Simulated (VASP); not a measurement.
Computed with PBE GGA, VASP's PBE PAW potentials (set 64) (plane waves; VASP 6.6.1).

VASP ran on this input.

POSCAR:
```
TiC
1
    0.0000000000     2.1650000000     2.1650000000
    2.1650000000     0.0000000000     2.1650000000
    2.1650000000     2.1650000000     0.0000000000
Ti C
1 1
Direct
  0.0000000000   0.0000000000   0.0000000000
  0.5000000000   0.5000000000   0.5000000000
```

INCAR:
```
SYSTEM = TiC
PREC = Accurate; ENCUT = 520; LREAL = .FALSE.
LASPH = .TRUE.
EDIFF = 1E-6; NELM = 100; ALGO = Normal
LMAXMIX = 4
ISMEAR = 1; SIGMA = 0.1
GGA = PE
ISIF = 2
LWAVE = .FALSE.; LCHARG = .FALSE.
```

File KPOINTS:
```
Automatic mesh
0
Gamma
11 11 11
0 0 0
```

POTCAR, in this order: Ti_sv C (PBE.64 set). Program: vasp_std.

Output

### OSZICAR
```
       N       E                     dE             d eps       ncg     rms          rms(c)
DAV:   1     0.117558519313E+03    0.11756E+03   -0.84194E+03  1348   0.160E+03
DAV:   2    -0.140372654672E+02   -0.13160E+03   -0.12472E+03  1392   0.383E+02
DAV:   3    -0.238464450667E+02   -0.98092E+01   -0.93253E+01  1792   0.972E+01
DAV:   4    -0.243022770961E+02   -0.45583E+00   -0.45489E+00  1736   0.203E+01
DAV:   5    -0.243189439886E+02   -0.16667E-01   -0.16666E-01  1820   0.350E+00    0.187E+01
DAV:   6    -0.193698196579E+02    0.49491E+01   -0.32108E+01  1604   0.704E+01    0.718E+00
DAV:   7    -0.187484155998E+02    0.62140E+00   -0.47920E+00  1628   0.281E+01    0.493E+00
DAV:   8    -0.187134398755E+02    0.34976E-01   -0.14178E-01  1440   0.503E+00    0.304E+00
DAV:   9    -0.187136237445E+02   -0.18387E-03   -0.15638E-01  1504   0.504E+00    0.824E-01
DAV:  10    -0.187104431301E+02    0.31806E-02   -0.16174E-02  1908   0.184E+00    0.596E-01
DAV:  11    -0.187088316165E+02    0.16115E-02   -0.79697E-03  1476   0.140E+00    0.125E-01
DAV:  12    -0.187088022049E+02    0.29412E-04   -0.48274E-04  1476   0.343E-01    0.372E-02
DAV:  13    -0.187087930220E+02    0.91828E-05   -0.24643E-05  1908   0.574E-02    0.121E-02
DAV:  14    -0.187087917058E+02    0.13163E-05   -0.10842E-06   992   0.963E-03    0.277E-03
DAV:  15    -0.187087915595E+02    0.14621E-06   -0.30227E-07   724   0.842E-03
   1 F= -.18708792E+02 E0= -.18708746E+02  d E =-.137839E-03
```

File OUTCAR:
```
------------------------ aborting loop because EDIFF is reached ----------------------------------------
  FORCE on cell =-STRESS in cart. coord.  units (eV):
  Direction    XX          YY          ZZ          XY          YZ          ZX
  --------------------------------------------------------------------------------------
  Total        0.0954896      0.0954896      0.0954896      0.0000000     -0.0000000      0.0000000
  in kB        7.5381200      7.5381200      7.5381200      0.0000000     -0.0000000      0.0000000
  external PRESSURE =       7.5381200 kB  Pullay stress =       0.0000000 kB
  volume of cell :       20.30
      direct lattice vectors                 reciprocal lattice vectors
     0.000000000  2.165000000  2.165000000    -0.230946882  0.230946882  0.230946882
     2.165000000  0.000000000  2.165000000     0.230946882 -0.230946882  0.230946882
     2.165000000  2.165000000  0.000000000     0.230946882  0.230946882 -0.230946882
 POSITION                                       TOTAL-FORCE (eV/Angst)
 -----------------------------------------------------------------------------------
      0.00000      0.00000      0.00000        -0.000000      0.000000     -0.000000
      2.16500      2.16500      2.16500         0.000000     -0.000000      0.000000
 -----------------------------------------------------------------------------------
    total drift:                                0.000000     -0.000000     -0.000000
  FREE ENERGIE OF THE ION-ELECTRON SYSTEM (eV)
  ---------------------------------------------------
  free  energy   TOTEN  =       -18.7087915595 eV

  energy  without entropy=      -18.7086537203  energy(sigma->0) =      -18.70874561
```
(Selected blocks of OUTCAR.)

OUTCAR:
```
 val. band max:        9.3526810800   @ k =   0.4545   0.4545   0.0000

 cond. band min:       9.5785231791   @ k =   0.0909   0.0000   0.0000


 Fermi energy:         9.5370931090

 k-point     1 :       0.0000    0.0000    0.0000
  band No.  band energies     occupation
      1     -47.1645      2.00000
      2     -23.1879      2.00000
      3     -23.1879      2.00000
      4     -23.1879      2.00000
      5      -2.9773      2.00000
      6      10.1165     -0.00000
      7      10.1165     -0.00000
      8      10.1165     -0.00000
      9      11.1031     -0.00000
     10      11.1031     -0.00000
     11      11.1031     -0.00000
     12      11.1373     -0.00000

 k-point     2 :       0.0909    0.0000    0.0000
  band No.  band energies     occupation
      1     -47.1588      2.00000
      2     -23.2289      2.00000
      3     -23.1918      2.00000
      4     -23.1918      2.00000
      5      -2.7910      2.00000
      6       9.3020      2.00438
      7       9.5785      0.36106
      8       9.5785      0.36105
      9      10.4421     -0.00000
     10      10.4421     -0.00000
     11      11.4976     -0.00000
     12      12.6070      0.00000

 k-point     3 :       0.1818    0.0000    0.0000
  band No.  band energies     occupation
      1     -47.1433      2.00000
      2     -23.3374      2.00000
      3     -23.2021      2.00000
      4     -23.2021      2.00000
      5      -2.2565      2.00000
      6       7.8621      2.00000
      7       8.4436      2.00000
      8       8.4436      2.00000
      9      10.7858     -0.00000
     10      10.7858     -0.00000
     11      11.9332      0.00000
     12      14.1570      0.00000

 k-point     4 :       0.2727    0.0000    0.0000
  band No.  band energies     occupation
      1     -47.1229      2.00000
      2     -23.4767      2.00000
      3     -23.2155      2.00000
      4     -23.2155      2.00000
      5      -1.4443      2.00000
      6       6.3008      2.00000
...
```

The compound is TiC in the rock salt structure. It is a metal: bands 6 to 8 rise above the Fermi level around Γ, and since the 16 electrons would just fill 8 bands, the electrons missing there sit in band 9 elsewhere in the zone. The "val. band max" and "cond. band min" lines only give the levels nearest the Fermi level on this k-mesh, so the space between them is no band gap. The cell was not relaxed at this level.
